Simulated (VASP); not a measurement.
# AlNi3: magnetic anisotropy

Wanted: the direction that the moments computed here prefer; whether the crystal orders in nature is another question. The start is a computed cell from the Materials Project.

Program: VASP 6.6.1. Level of theory: PBE, DFT+U (Ni d 3 eV), spin-polarised from a ferromagnetic start; plane waves and PAW (Ni, Al), in the first sound run; inputs show where later runs differ. Results are calculated unless marked as measured.

## 1. The structure

The structure is cubic, space group Pm-3m (No. 221). The conventional cell has a = 3.523 Å, b = 3.523 Å, c = 3.523 Å, α = 90.00°, β = 90.00°, γ = 90.00°. Nearest to Ni lie 8 Ni at 2.49 Å and 4 Al at 2.49 Å. Nearest to Al lie 12 Ni at 2.49 Å. Farther neighbours are not listed.

## 2. Collinear ground state

The anisotropy comes from spin-orbit coupling, which is added later on top of this collinear state; its density is saved here.

The input, INCAR:

```
SYSTEM = AlNi3
PREC = Accurate
ENCUT = 350
EDIFF = 1E-07
NELM = 150
ISMEAR = 0
SIGMA = 0.1
LREAL = .FALSE.
ALGO = Normal
GGA = PE
NBANDS = 28
ISPIN = 2
MAGMOM = 1 1 1 0
LDAU = .TRUE.
LDAUTYPE = 2
LDAUL = 2 -1
LDAUU = 3 0
LDAUJ = 0 0
LDAUPRINT = 1
LASPH = .TRUE.
LMAXMIX = 4
LORBIT = 11
LWAVE = .FALSE.
LCHARG = .TRUE.
KPAR = 2
AMIX = 0.2
BMIX = 1E-04
AMIX_MAG = 0.8
BMIX_MAG = 1E-04
```

The input, POSCAR:

```
AlNi3
1.0
    3.5230547267      0.0000000000      0.0000000000
    0.0000000000      3.5230547267      0.0000000000
    0.0000000000      0.0000000000      3.5230547267
Ni Al
3 1
Direct
    0.5000000000      0.5000000000      0.0000000000
    0.5000000000      0.0000000000      0.5000000000
    0.0000000000      0.5000000000      0.5000000000
    0.0000000000      0.0000000000      0.0000000000
```

The input, KPOINTS:

```
Automatic mesh
0
Gamma
6 6 6
0 0 0
```

PAW data sets: Ni and Al (PBE family, release 64).

Started as:

```bash
$ mpirun -np 2 vasp_std
```

The log of the run:

```text
[banner, memory and clock lines left out]
running    2 mpi-ranks, on    1 nodes
 distrk:  each k-point on    1 cores,    2 groups
 distr:  one band on    1 cores,    1 groups

 POSCAR found type information on POSCAR NiAl
 POSCAR found :  2 types and       4 ions
 LDA part: xc-table for (Slater+PW92), standard interpolation
 POSCAR, INCAR and KPOINTS ok, starting setup
 FFT: planning ... GRIDC
 FFT: planning ... GRID_SOFT
 FFT: planning ... GRID
 WAVECAR not read
 entering main loop
       N       E                     dE             d eps       ncg     rms          rms(c)
DAV:   1     0.169005677565E+03    0.16901E+03   -0.11033E+04  2336   0.116E+03
DAV:   2    -0.847868908836E+01   -0.17748E+03   -0.16401E+03  2256   0.248E+02
DAV:   3    -0.184593044945E+02   -0.99806E+01   -0.95508E+01  2532   0.764E+01
DAV:   4    -0.186139193579E+02   -0.15461E+00   -0.15447E+00  2528   0.914E+00
DAV:   5    -0.186190043840E+02   -0.50850E-02   -0.50848E-02  2540   0.151E+00    0.178E+01
DAV:   6    -0.162867103431E+02    0.23323E+01   -0.69781E+00  2648   0.443E+01    0.681E+00
DAV:   7    -0.162888159128E+02   -0.21056E-02   -0.38058E-01  2772   0.818E+00    0.476E+00
DAV:   8    -0.162433114604E+02    0.45504E-01   -0.49056E-02  3152   0.250E+00    0.250E+00
DAV:   9    -0.162428125268E+02    0.49893E-03   -0.17338E-02  3144   0.161E+00    0.842E-01
DAV:  10    -0.162448461602E+02   -0.20336E-02   -0.38861E-03  2824   0.821E-01    0.253E-01
DAV:  11    -0.162453178695E+02   -0.47171E-03   -0.99271E-04  2712   0.357E-01    0.109E-01
DAV:  12    -0.162455360381E+02   -0.21817E-03   -0.23468E-04  2724   0.139E-01    0.571E-02
DAV:  13    -0.162456115285E+02   -0.75490E-04   -0.61996E-05  2788   0.121E-01    0.425E-02
DAV:  14    -0.162456466891E+02   -0.35161E-04   -0.20402E-05  2720   0.621E-02    0.114E-02
DAV:  15    -0.162456477393E+02   -0.10502E-05   -0.34147E-06  2640   0.178E-02    0.793E-03
DAV:  16    -0.162456479528E+02   -0.21350E-06   -0.70332E-07  2908   0.130E-02    0.279E-03
DAV:  17    -0.162456479674E+02   -0.14525E-07   -0.32346E-07  2024   0.764E-03
   1 F= -.16245648E+02 E0= -.16240688E+02  d E =-.992006E-02  mag=     0.8452
```

Run time: 22 s. Hardware: 2 MPI ranks of Intel Xeon Platinum 8259CL at 2.50GHz (Skylake/Cascade Lake), shared host; peak memory 0.28 GiB.

Lines that name or quote the potential files are left out of all logs, and their timing lines are given in words.

Parts of OUTCAR (step 2):

```text
ion  position               nearest neighbor table
   1  0.500  0.500  0.000-   2 2.49   3 2.49   4 2.49   2 2.49   3 2.49   2 2.49   4 2.49   2 2.49
                             3 2.49   4 2.49   3 2.49   4 2.49
   2  0.500  0.000  0.500-   1 2.49   3 2.49   4 2.49   1 2.49   4 2.49   1 2.49   3 2.49   1 2.49
                             3 2.49   4 2.49   4 2.49   3 2.49
   3  0.000  0.500  0.500-   1 2.49   2 2.49   4 2.49   1 2.49   4 2.49   2 2.49   4 2.49   4 2.49
                             1 2.49   2 2.49   1 2.49   2 2.49
   4  0.000  0.000  0.000-   1 2.49   2 2.49   3 2.49   2 2.49   3 2.49   1 2.49   3 2.49   3 2.49
                             1 2.49   2 2.49   2 2.49   1 2.49

  LATTYP: Found a simple cubic cell.
 ALAT       =     3.5230547267

 Subroutine GETGRP returns: Found 48 space group operations
 (whereof 48 operations were pure point group operations)

The static configuration has the point symmetry O_h .

 Found     20 irreducible k-points:

   k-points           NKPTS =     20   k-points in BZ     NKDIM =     20   number of bands    NBANDS=     28

   dimension x,y,z NGX =    24 NGY =   24 NGZ =   24
   dimension x,y,z NGXF=    48 NGYF=   48 NGZF=   48

   ENCUT  =  350.0 eV  25.72 Ry    5.07 a.u.   5.37  5.37  5.37*2*pi/ulx,y,z

   NELECT =      33.0000    total number of electrons

 k-points in reciprocal lattice and weights: Automatic mesh
   0.00000000  0.00000000  0.00000000       0.005
   0.16666667  0.00000000  0.00000000       0.028
   0.33333333  0.00000000  0.00000000       0.028
   0.50000000  0.00000000  0.00000000       0.014
   0.16666667  0.16666667  0.00000000       0.056
   0.33333333  0.16666667  0.00000000       0.111
   0.50000000  0.16666667  0.00000000       0.056
   0.33333333  0.33333333  0.00000000       0.056
   0.50000000  0.33333333  0.00000000       0.056
[...]
0.50000000  0.50000000  0.33333333       0.028
   0.50000000  0.50000000  0.50000000       0.005

atom =   1  type =  1  l = 2

 onsite density matrix

spin component  1

  0.8912  0.0000  0.0000 -0.0000 -0.0000
  0.0000  0.8800  0.0000  0.0000  0.0000
  0.0000  0.0000  0.9161  0.0000 -0.0000
 -0.0000  0.0000  0.0000  0.8800 -0.0000
 -0.0000  0.0000 -0.0000 -0.0000  0.8820

spin component  2

  0.8906  0.0000 -0.0000  0.0000 -0.0000
  0.0000  0.7182  0.0000 -0.0000 -0.0000
 -0.0000  0.0000  0.9173  0.0000  0.0000
  0.0000 -0.0000  0.0000  0.7182  0.0000
 -0.0000 -0.0000  0.0000  0.0000  0.8473

 occupancies and eigenvectors

  o =  0.7182  v =  0.0000  0.0000  0.0000  0.0000  0.0000  0.0000  0.9997 -0.0000 -0.0255 -0.0000      0.0000  0.0000  0.0000  0.0000  0.0000  0.0000  0.0000  0.0000  0.0000  0.0000
  o =  0.7182  v =  0.0000  0.0000  0.0000  0.0000  0.0000  0.0000 -0.0255  0.0000 -0.9997 -0.0000      0.0000  0.0000  0.0000  0.0000  0.0000  0.0000  0.0000  0.0000  0.0000  0.0000
  o =  0.8473  v =  0.0000  0.0000  0.0000  0.0000  0.0000  0.0000  0.0000 -0.0000 -0.0000  1.0000      0.0000  0.0000  0.0000  0.0000  0.0000  0.0000  0.0000  0.0000  0.0000  0.0000
  o =  0.8800  v =  0.0000  0.9996  0.0000 -0.0272  0.0000  0.0000  0.0000  0.0000  0.0000  0.0000      0.0000  0.0000  0.0000  0.0000  0.0000  0.0000  0.0000  0.0000  0.0000  0.0000
  o =  0.8800  v =  0.0000  0.0272 -0.0000  0.9996  0.0000  0.0000  0.0000  0.0000  0.0000  0.0000      0.0000  0.0000  0.0000  0.0000  0.0000  0.0000  0.0000  0.0000  0.0000  0.0000
  o =  0.8820  v =  0.0000 -0.0000  0.0000 -0.0000  1.0000  0.0000  0.0000  0.0000  0.0000  0.0000      0.0000  0.0000  0.0000  0.0000  0.0000  0.0000  0.0000  0.0000  0.0000  0.0000
  o =  0.8906  v =  0.0000  0.0000  0.0000  0.0000  0.0000  1.0000  0.0000  0.0000  0.0000  0.0000      0.0000  0.0000  0.0000  0.0000  0.0000  0.0000  0.0000  0.0000  0.0000  0.0000
  o =  0.8912  v =  1.0000  0.0000  0.0000  0.0000  0.0000  0.0000  0.0000  0.0000  0.0000  0.0000      0.0000  0.0000  0.0000  0.0000  0.0000  0.0000  0.0000  0.0000  0.0000  0.0000
  o =  0.9161  v =  0.0000 -0.0000  1.0000  0.0000 -0.0000  0.0000  0.0000  0.0000  0.0000  0.0000      0.0000  0.0000  0.0000  0.0000  0.0000  0.0000  0.0000  0.0000  0.0000  0.0000
  o =  0.9173  v =  0.0000  0.0000  0.0000  0.0000  0.0000  0.0000 -0.0000 -1.0000 -0.0000 -0.0000      0.0000  0.0000  0.0000  0.0000  0.0000  0.0000  0.0000  0.0000  0.0000  0.0000

atom =   2  type =  1  l = 2

 onsite density matrix

spin component  1

  0.8800 -0.0000 -0.0000 -0.0000 -0.0000
 -0.0000  0.8800  0.0000 -0.0000  0.0000
 -0.0000  0.0000  0.8905 -0.0000  0.0148
 -0.0000 -0.0000 -0.0000  0.8912 -0.0000
 -0.0000  0.0000  0.0148 -0.0000  0.9075

spin component  2

  0.7182  0.0000  0.0000 -0.0000  0.0000
  0.0000  0.7182 -0.0000 -0.0000 -0.0000
  0.0000 -0.0000  0.8648 -0.0000  0.0303
 -0.0000 -0.0000 -0.0000  0.8906 -0.0000
  0.0000 -0.0000  0.0303 -0.0000  0.8998

 occupancies and eigenvectors

  o =  0.7182  v =  0.0000  0.0000  0.0000  0.0000  0.0000  1.0000  0.0000  0.0000  0.0000  0.0000      0.0000  0.0000  0.0000  0.0000  0.0000  0.0000  0.0000  0.0000  0.0000  0.0000
  o =  0.7182  v =  0.0000  0.0000  0.0000  0.0000  0.0000  0.0000 -1.0000 -0.0000  0.0000  0.0000      0.0000  0.0000  0.0000  0.0000  0.0000  0.0000  0.0000  0.0000  0.0000  0.0000
  o =  0.8473  v =  0.0000  0.0000  0.0000  0.0000  0.0000  0.0000  0.0000 -0.8660 -0.0000  0.5000      0.0000  0.0000  0.0000  0.0000  0.0000  0.0000  0.0000  0.0000  0.0000  0.0000
  o =  0.8800  v =  0.0000  1.0000 -0.0000  0.0000  0.0000  0.0000  0.0000  0.0000  0.0000  0.0000      0.0000  0.0000  0.0000  0.0000  0.0000  0.0000  0.0000  0.0000  0.0000  0.0000
  o =  0.8800  v =  1.0000  0.0000  0.0000  0.0000  0.0000  0.0000  0.0000  0.0000  0.0000  0.0000      0.0000  0.0000  0.0000  0.0000  0.0000  0.0000  0.0000  0.0000  0.0000  0.0000
  o =  0.8820  v =  0.0000 -0.0000 -0.8660  0.0000  0.5000  0.0000  0.0000  0.0000  0.0000  0.0000      0.0000  0.0000  0.0000  0.0000  0.0000  0.0000  0.0000  0.0000  0.0000  0.0000
  o =  0.8906  v =  0.0000  0.0000  0.0000  0.0000  0.0000  0.0000 -0.0000  0.0000 -1.0000  0.0000      0.0000  0.0000  0.0000  0.0000  0.0000  0.0000  0.0000  0.0000  0.0000  0.0000
  o =  0.8912  v =  0.0000  0.0000 -0.0000 -1.0000  0.0000  0.0000  0.0000  0.0000  0.0000  0.0000      0.0000  0.0000  0.0000  0.0000  0.0000  0.0000  0.0000  0.0000  0.0000  0.0000
  o =  0.9161  v =  0.0000  0.0000  0.5000  0.0000  0.8660  0.0000  0.0000  0.0000  0.0000  0.0000      0.0000  0.0000  0.0000  0.0000  0.0000  0.0000  0.0000  0.0000  0.0000  0.0000
  o =  0.9173  v =  0.0000  0.0000  0.0000  0.0000  0.0000  0.0000 -0.0000 -0.5000 -0.0000 -0.8660      0.0000  0.0000  0.0000  0.0000  0.0000  0.0000  0.0000  0.0000  0.0000  0.0000

atom =   3  type =  1  l = 2

 onsite density matrix

spin component  1

  0.8800  0.0000  0.0000 -0.0000 -0.0000
  0.0000  0.8912 -0.0000  0.0000  0.0000
  0.0000 -0.0000  0.8905 -0.0000 -0.0148
 -0.0000  0.0000 -0.0000  0.8800  0.0000
 -0.0000  0.0000 -0.0148  0.0000  0.9075

spin component  2

  0.7182  0.0000 -0.0000  0.0000  0.0000
  0.0000  0.8906 -0.0000  0.0000  0.0000
 -0.0000 -0.0000  0.8648  0.0000 -0.0303
  0.0000  0.0000  0.0000  0.7182 -0.0000
  0.0000  0.0000 -0.0303 -0.0000  0.8998

 occupancies and eigenvectors

  o =  0.7182  v =  0.0000  0.0000  0.0000  0.0000  0.0000  1.0000  0.0000  0.0000  0.0000  0.0000      0.0000  0.0000  0.0000  0.0000  0.0000  0.0000  0.0000  0.0000  0.0000  0.0000
  o =  0.7182  v =  0.0000  0.0000  0.0000  0.0000  0.0000  0.0000  0.0000 -0.0000  1.0000 -0.0000      0.0000  0.0000  0.0000  0.0000  0.0000  0.0000  0.0000  0.0000  0.0000  0.0000
  o =  0.8473  v =  0.0000  0.0000  0.0000  0.0000  0.0000  0.0000 -0.0000  0.8660  0.0000  0.5000      0.0000  0.0000  0.0000  0.0000  0.0000  0.0000  0.0000  0.0000  0.0000  0.0000
  o =  0.8800  v =  0.0000  0.0000 -0.0000 -1.0000 -0.0000  0.0000  0.0000  0.0000  0.0000  0.0000      0.0000  0.0000  0.0000  0.0000  0.0000  0.0000  0.0000  0.0000  0.0000  0.0000
  o =  0.8800  v =  1.0000  0.0000  0.0000  0.0000  0.0000  0.0000  0.0000  0.0000  0.0000  0.0000      0.0000  0.0000  0.0000  0.0000  0.0000  0.0000  0.0000  0.0000  0.0000  0.0000
  o =  0.8820  v =  0.0000 -0.0000 -0.8660  0.0000 -0.5000  0.0000  0.0000  0.0000  0.0000  0.0000      0.0000  0.0000  0.0000  0.0000  0.0000  0.0000  0.0000  0.0000  0.0000  0.0000
  o =  0.8906  v =  0.0000  0.0000  0.0000  0.0000  0.0000  0.0000 -1.0000  0.0000  0.0000 -0.0000      0.0000  0.0000  0.0000  0.0000  0.0000  0.0000  0.0000  0.0000  0.0000  0.0000
  o =  0.8912  v =  0.0000 -1.0000 -0.0000 -0.0000  0.0000  0.0000  0.0000  0.0000  0.0000  0.0000      0.0000  0.0000  0.0000  0.0000  0.0000  0.0000  0.0000  0.0000  0.0000  0.0000
  o =  0.9161  v =  0.0000 -0.0000  0.5000 -0.0000 -0.8660  0.0000  0.0000  0.0000  0.0000  0.0000      0.0000  0.0000  0.0000  0.0000  0.0000  0.0000  0.0000  0.0000  0.0000  0.0000
  o =  0.9173  v =  0.0000  0.0000  0.0000  0.0000  0.0000  0.0000  0.0000  0.5000  0.0000 -0.8660      0.0000  0.0000  0.0000  0.0000  0.0000  0.0000  0.0000  0.0000  0.0000  0.0000

 average (electrostatic) potential at core
       1 -80.7787       2 -80.7787       3 -80.7787       4 -69.9784

 E-fermi :   9.6371

 spin component 1
 k-point     1 :       0.0000    0.0000    0.0000
  band No.  band energies     occupation
    ...
     12       8.5290      1.00000
     13       8.9696      1.00000
     14       9.0667      1.00000
     15       9.0667      1.00000
     16       9.0668      1.00000
     17      10.8252      0.00000
     18      10.8252      0.00000
     19      10.8252      0.00000
     20      16.3465      0.00000
     21      16.3465      0.00000
    ...

 k-point     2 :       0.1667    0.0000    0.0000
  band No.  band energies     occupation
    ...
     13       8.6121      1.00000
     14       8.6122      1.00000
     15       8.8456      1.00000
     16       9.0668      1.00000
     17       9.5428      0.90876
     18      11.6677      0.00000
     19      11.6677      0.00000
     20      16.3234      0.00000
     21      16.8753      0.00000
     22      18.5975      0.00000
    ...

 k-point     3 :       0.3333    0.0000    0.0000
  band No.  band energies     occupation
    ...
     13       8.0981      1.00000
     14       8.2702      1.00000
     15       8.4058      1.00000
     16       8.6238      1.00000
     17       9.0674      1.00000
     18      13.3388      0.00000
     19      13.3388      0.00000
     20      16.2659      0.00000
     21      17.3171      0.00000
     22      17.8710      0.00000
    ...

 k-point     4 :       0.5000    0.0000    0.0000
  band No.  band energies     occupation
    ...
     13       7.9134      1.00000
     14       7.9494      1.00000
     15       8.1427      1.00000
     16       8.6050      1.00000
     17       9.0677      1.00000
     18      15.3055      0.00000
     19      15.3055      0.00000
     20      15.5530      0.00000
     21      15.5530      0.00000
     22      16.2297      0.00000
    ...

 k-point     5 :       0.1667    0.1667    0.0000
  band No.  band energies     occupation
    ...
     12       8.3208      1.00000
     13       8.4238      1.00000
     14       8.4520      1.00000
     15       8.7464      1.00000
     16       8.9166      1.00000
     17      10.0484      0.00000
     18      10.5953      0.00000
     19      12.3172      0.00000
     20      16.5118      0.00000
     21      18.2961      0.00000
    ...

 k-point     6 :       0.3333    0.1667    0.0000
  band No.  band energies     occupation
    ...
     13       8.0608      1.00000
     14       8.3357      1.00000
     15       8.5072      1.00000
     16       8.8460      1.00000
     17       8.8512      1.00000
     18      11.6752      0.00000
     19      13.8177      0.00000
     20      15.2412      0.00000
     21      17.2117      0.00000
     22      18.2206      0.00000
    ...

  Total        0.2197378      0.2197378      0.2197378     -0.0000000     -0.0000000     -0.0000000
  in kB        8.0511374      8.0511374      8.0511374     -0.0000000     -0.0000000     -0.0000000
  external PRESSURE =       8.0511374 kB  Pullay stress =       0.0000000 kB

  energy-cutoff  :      350.00
  volume of cell :       43.73
      direct lattice vectors                 reciprocal lattice vectors
     3.523054727  0.000000000  0.000000000     0.283844583  0.000000000  0.000000000
     0.000000000  3.523054727  0.000000000     0.000000000  0.283844583  0.000000000
     0.000000000  0.000000000  3.523054727     0.000000000  0.000000000  0.283844583

 POSITION                                       TOTAL-FORCE (eV/Angst)
 -----------------------------------------------------------------------------------
      1.76153      1.76153      0.00000         0.000000      0.000000      0.000000
      1.76153      0.00000      1.76153         0.000000      0.000000      0.000000
      0.00000      1.76153      1.76153         0.000000      0.000000      0.000000
      0.00000      0.00000      0.00000         0.000000      0.000000      0.000000
 -----------------------------------------------------------------------------------
    total drift:                                0.000000     -0.000000     -0.000000

  FREE ENERGIE OF THE ION-ELECTRON SYSTEM (eV)
  ---------------------------------------------------
  free  energy   TOTEN  =       -16.2456479674 eV

  energy  without entropy=      -16.2357279090  energy(sigma->0) =      -16.24068794

 total charge
# of ion       s       p       d       tot
------------------------------------------
    1        0.495   0.515   8.511   9.521
    2        0.495   0.515   8.511   9.521
    3        0.495   0.515   8.511   9.521
    4        0.417   0.390   0.000   0.807
--------------------------------------------------
tot          1.902   1.934  25.532  29.368

 magnetization (x)
# of ion       s       p       d       tot
------------------------------------------
    1       -0.009  -0.027   0.358   0.322
    2       -0.009  -0.027   0.358   0.322
    3       -0.009  -0.027   0.358   0.322
    4       -0.003  -0.015   0.000  -0.019
--------------------------------------------------
tot         -0.031  -0.097   1.075   0.948

[... 6 further parts left out ...]
```

The magnetic state follows from one typed start and may not be the lowest. The k-mesh is coarse for a metal. A U on the itinerant d states of such a compound is hard to justify; it moves the bands at the Fermi level.

Numbers from this step:

```
electronic cycles                                 : 17
electrons                                         : 33
free energy (TOTEN)                               : -16.25 eV
energy at zero smearing                           : -16.24 eV
Fermi energy                                      : 9.637 eV
moment of the cell, from the last line of the log : 0.8452 μB
labelled metallic, from the levels on this mesh   : yes
```

Spin moment in the PAW sphere by atom:

| atom | spin moment in the PAW sphere (μB) |
| --- | --- |
| Ni1 | 0.322 |
| Ni2 | 0.322 |
| Ni3 | 0.322 |
| Al4 | -0.019 |

Spin density in the ac plane at fractional y = 0.000, with atoms of Ni and Al within 0.2 Å of it.

Values in e/Å³, 14 rows by 14 columns, each cell a mean:
```
 0.00  0.00  0.00  0.00 -0.01 -0.01  0.00  0.00  0.00 -0.01 -0.01  0.00  0.00  0.00
 0.00  0.00 -0.01 -0.01 -0.01 -0.01 -0.01  0.00 -0.01 -0.01 -0.01 -0.01  0.00  0.00
 0.00  0.00 -0.01 -0.01 -0.01 -0.01  0.00  0.00  0.00 -0.01 -0.01 -0.01 -0.01  0.00
 0.00 -0.01 -0.01 -0.01 -0.01 -0.01  0.00  0.01  0.00 -0.01 -0.01 -0.01 -0.01 -0.01
 0.00 -0.01 -0.01 -0.01 -0.01  0.01  0.08  0.14  0.06  0.00 -0.01 -0.01 -0.01 -0.01
 0.00  0.00 -0.01  0.00  0.01  0.09  0.30  0.43  0.26  0.06  0.00  0.00 -0.01  0.00
 0.00  0.00  0.00  0.00  0.02  0.18  0.50  0.66  0.43  0.14  0.01  0.00  0.00  0.00
 0.00  0.00 -0.01  0.00  0.01  0.11  0.36  0.50  0.30  0.08  0.00  0.00 -0.01  0.00
 0.00 -0.01 -0.01 -0.01 -0.01  0.02  0.11  0.18  0.09  0.01 -0.01 -0.01 -0.01 -0.01
 0.00 -0.01 -0.01 -0.01 -0.01 -0.01  0.01  0.02  0.01 -0.01 -0.01 -0.01 -0.01 -0.01
 0.00 -0.01 -0.01 -0.01 -0.01 -0.01  0.00  0.00  0.00 -0.01 -0.01 -0.01 -0.01  0.00
 0.00  0.00 -0.01 -0.01 -0.01 -0.01 -0.01  0.00 -0.01 -0.01 -0.01 -0.01 -0.01  0.00
 0.00  0.00  0.00 -0.01 -0.01 -0.01  0.00  0.00  0.00 -0.01 -0.01  0.00  0.00  0.00
 0.00  0.00  0.00  0.00  0.00  0.00  0.00  0.00  0.00  0.00  0.00  0.00  0.00  0.00
```
Columns run along a (3.5 Å), rows up along c (3.5 Å). Atoms in or near the plane, at fractional coordinates: Ni at (0.50, 0.50), Al at (0.00, 0.00).

Valence density in the ac plane at fractional y = 0.000, with atoms of Ni and Al within 0.2 Å of it. It is the smooth field of the valence electrons, not physical close to the nuclei.

Ten steps, logarithmic in the rise over the least value, from '_' (0 e/Å³) to '@' (13 e/Å³), each cell a mean:
```
____..::::::......::::....__
......::::::::::::::::::....
....::::::::::::::::::::::..
::::::::::--======--::::::::
::::::::--++####**++--::::::
..::::::==##%%@@%%**==::::..
....::--++%%@@@@@@##==::::..
..::::--++##@@@@%%##==::::..
::::::::==**##%%##++--::::::
::::::::--==++++==--::::::::
..::::::::::----::::::::::::
......::::::::::::::::::....
__....::::::::..::::::....__
____....::::......::::....__
```
Columns run along a (3.5 Å), rows up along c (3.5 Å). Atoms in or near the plane, at fractional coordinates: Ni at (0.50, 0.50), Al at (0.00, 0.00).

(Continued in part 2 of 3.)

[Lines on the potential files, build, host, timing and source positions are cut from VASP's logs without a mark.]

[Logs are printed without paths, hosts, clocks, repeated set-up lines and the standing remarks that a program may print on its own settings, such as how far it seeks lower states.]

[Hosts, paths, dates, database ids (printed as entryN), source tags and the programs' standing remarks are cut or masked in the printed files.]

[Runs that stopped without an error message from VASP are left out.]

[In band tables of VASP the shares of atoms and orbitals are scaled to a sum of 1 inside the atoms' spheres.]
